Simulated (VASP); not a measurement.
All values below come from SCAN meta-GGA, VASP's PBE PAW potentials (set 64) (plane waves; VASP).

Input for VASP

**KPOINTS**
```
K-points
0
gamma
6 6 3
```

### INCAR
```
SYSTEM = CdSe
PREC = Accurate; ENCUT = 520; LREAL = .FALSE.
LASPH = .TRUE.
EDIFF = 1E-7; NELM = 100; ALGO = Normal
LMAXMIX = 4; LMIXTAU = .TRUE.
ISMEAR = 0; SIGMA = 0.05
METAGGA = SCAN
IBRION = 2; NSW = 30; ISIF = 4
EDIFFG = -0.01
LWAVE = .FALSE.; LCHARG = .FALSE.
```

File POSCAR:
```
CdSe
1.0
  2.1891563343  -3.7917297521   0.0000000000
  2.1891563343   3.7917297521   0.0000000000
  0.0000000000   0.0000000000   7.1387048761
Cd Se
2 2
Cartesian
  2.1891563343  -1.2639124452   3.5693495897
  2.1891563343   1.2639124452   7.1387020278
  2.1891563343  -1.2639124452   6.2535083198
  2.1891563343   1.2639124452   2.6841558818
```

POTCAR, in this order: Cd Se (PBE.64 set). Program: vasp_std.

The resulting files:

### OSZICAR
```
       N       E                     dE             d eps       ncg     rms          rms(c)
DAV:   1     0.145819112491E+03    0.14582E+03   -0.17394E+04   616   0.149E+03
DAV:   2    -0.998637387274E+02   -0.24568E+03   -0.24049E+03   688   0.351E+02
DAV:   3    -0.113710405574E+03   -0.13847E+02   -0.13798E+02   730   0.838E+01
DAV:   4    -0.113825784238E+03   -0.11538E+00   -0.11534E+00   694   0.769E+00
DAV:   5    -0.113826712639E+03   -0.92840E-03   -0.92837E-03   760   0.626E-01    0.745E+00
DAV:   6    -0.107517354385E+03    0.63094E+01   -0.94548E+00   700   0.420E+01    0.985E+00
DAV:   7    -0.105745088697E+03    0.17723E+01   -0.65799E-01   640   0.881E+00    0.701E+00
DAV:   8    -0.104389812849E+03    0.13553E+01   -0.30022E-01   616   0.529E+00    0.175E+00
DAV:   9    -0.103490708516E+03    0.89910E+00   -0.47512E-01   616   0.679E+00    0.922E-01
DAV:  10    -0.103501041519E+03   -0.10333E-01   -0.10659E-02   742   0.574E-01    0.988E-01
DAV:  11    -0.103408959806E+03    0.92082E-01   -0.13129E-02   622   0.105E+00    0.155E+00
DAV:  12    -0.103339407417E+03    0.69552E-01   -0.23142E-02   616   0.115E+00    0.118E+00
DAV:  13    -0.103691365990E+03   -0.35196E+00   -0.25724E-01   616   0.392E+00    0.874E-01
DAV:  14    -0.103732302792E+03   -0.40937E-01   -0.32412E-02   646   0.202E+00    0.637E-01
DAV:  15    -0.103734918867E+03   -0.26161E-02   -0.10091E-02   646   0.117E+00    0.465E-01
DAV:  16    -0.103729607587E+03    0.53113E-02   -0.85531E-03   640   0.867E-01    0.447E-01
DAV:  17    -0.103728864949E+03    0.74264E-03   -0.54117E-03   616   0.860E-01    0.317E-01
DAV:  18    -0.103733223986E+03   -0.43590E-02   -0.67349E-03   652   0.474E-01    0.616E-02
DAV:  19    -0.103737884335E+03   -0.46603E-02   -0.49357E-03   628   0.748E-01    0.948E-02
DAV:  20    -0.103737855194E+03    0.29142E-04   -0.31512E-04   718   0.124E-01    0.107E-01
DAV:  21    -0.103737712281E+03    0.14291E-03   -0.19052E-04   652   0.794E-02    0.502E-02
DAV:  22    -0.103737889013E+03   -0.17673E-03   -0.13979E-03   658   0.188E-01    0.110E-01
DAV:  23    -0.103737864327E+03    0.24686E-04   -0.20473E-04   640   0.142E-01    0.575E-02
DAV:  24    -0.103737863784E+03    0.54213E-06   -0.98342E-06   712   0.241E-02    0.540E-02
DAV:  25    -0.103737887123E+03   -0.23339E-04   -0.72376E-06   658   0.172E-02    0.651E-02
DAV:  26    -0.103737893205E+03   -0.60813E-05   -0.30539E-05   640   0.404E-02    0.355E-02
DAV:  27    -0.103737884968E+03    0.82368E-05   -0.19985E-05   652   0.267E-02    0.136E-02
DAV:  28    -0.103737890954E+03   -0.59857E-05   -0.29109E-06   682   0.129E-02    0.623E-03
DAV:  29    -0.103737888679E+03    0.22751E-05   -0.83611E-07   682   0.792E-03    0.166E-03
DAV:  30    -0.103737891036E+03   -0.23577E-05   -0.34996E-07   572   0.554E-03    0.660E-04
DAV:  31    -0.103737891746E+03   -0.70931E-06   -0.47733E-08   368   0.226E-03    0.114E-03
DAV:  32    -0.103737892051E+03   -0.30514E-06   -0.27720E-08   344   0.126E-03    0.589E-04
DAV:  33    -0.103737891940E+03    0.11027E-06   -0.42467E-09   344   0.679E-04    0.559E-04
DAV:  34    -0.103737891702E+03    0.23871E-06   -0.44296E-09   344   0.505E-04    0.250E-04
DAV:  35    -0.103737891773E+03   -0.71318E-07   -0.39251E-09   344   0.367E-04
   1 F= -.10373789E+03 E0= -.10373789E+03  d E =-.103738E+03
       N       E                     dE             d eps       ncg     rms          rms(c)
DAV:   1    -0.103737915034E+03   -0.23332E-04   -0.80228E-03   616   0.605E-01    0.391E-02
DAV:   2    -0.103737911585E+03    0.34486E-05   -0.17015E-04   694   0.995E-02    0.167E-02
DAV:   3    -0.103737907832E+03    0.37529E-05   -0.20219E-05   634   0.446E-02    0.799E-03
DAV:   4    -0.103737902668E+03    0.51641E-05   -0.33297E-05   628   0.599E-02    0.239E-03
DAV:   5    -0.103737909168E+03   -0.65001E-05   -0.17998E-05   628   0.460E-02    0.218E-03
DAV:   6    -0.103737910598E+03   -0.14300E-05   -0.13753E-06   652   0.129E-02    0.802E-04
DAV:   7    -0.103737910164E+03    0.43461E-06   -0.26853E-07   570   0.533E-03    0.272E-04
DAV:   8    -0.103737910617E+03   -0.45356E-06   -0.11757E-07   424   0.375E-03    0.129E-04
DAV:   9    -0.103737910263E+03    0.35448E-06   -0.62279E-08   398   0.254E-03    0.633E-05
DAV:  10    -0.103737910488E+03   -0.22495E-06   -0.21202E-08   344   0.171E-03    0.390E-05
DAV:  11    -0.103737910390E+03    0.97618E-07   -0.34653E-09   344   0.691E-04
   2 F= -.10373791E+03 E0= -.10373791E+03  d E =-.186173E-04
```

### OUTCAR
```
------------------------ aborting loop because EDIFF is reached ----------------------------------------
  FORCE on cell =-STRESS in cart. coord.  units (eV):
  Direction    XX          YY          ZZ          XY          YZ          ZX
  --------------------------------------------------------------------------------------
  Total       -1.1147365     -1.1147363     -1.1223688      0.0000000      0.0000000      0.0000000
  in kB      -15.0702070    -15.0702052    -15.1733884      0.0000000      0.0000000      0.0000000
  external PRESSURE =     -15.1046002 kB  Pullay stress =       0.0000000 kB
  volume of cell :      118.51
      direct lattice vectors                 reciprocal lattice vectors
     2.188840535 -3.791182778  0.000000000     0.228431442 -0.131884963 -0.000000000
     2.188840535  3.791182778 -0.000000000     0.228431442  0.131884963  0.000000000
     0.000000000 -0.000000000  7.140764914     0.000000000  0.000000000  0.140041020
  FREE ENERGIE OF THE ION-ELECTRON SYSTEM (eV)
  ---------------------------------------------------
  free  energy   TOTEN  =      -103.7379103903 eV

  energy  without entropy=     -103.7379103903  energy(sigma->0) =     -103.73791039

 reached required accuracy - stopping structural energy minimisation
```
(Selected blocks of OUTCAR.)

File CONTCAR:
```
CdSe
   1.00000000000000
     2.1888405350203493   -3.7911827783998464    0.0000000000000000
     2.1888405350203493    3.7911827783998464   -0.0000000000000000
     0.0000000000000000   -0.0000000000000000    7.1407649135652127
  Cd              Se
     2     2
Direct
     0.6666669999999968    0.3333330000000032    0.4999286127122151
     0.3333330000000032    0.6666669999999968    0.9999286127122151
     0.6666669999999968    0.3333330000000032    0.8760713872877826
     0.3333330000000032    0.6666669999999968    0.3760713872877826
```

The compound is CdSe in the wurtzite structure. This cell is one point of a volume scan, at 1.03 of the reference volume. Symmetry was kept, so distortions that lower it aren't found.
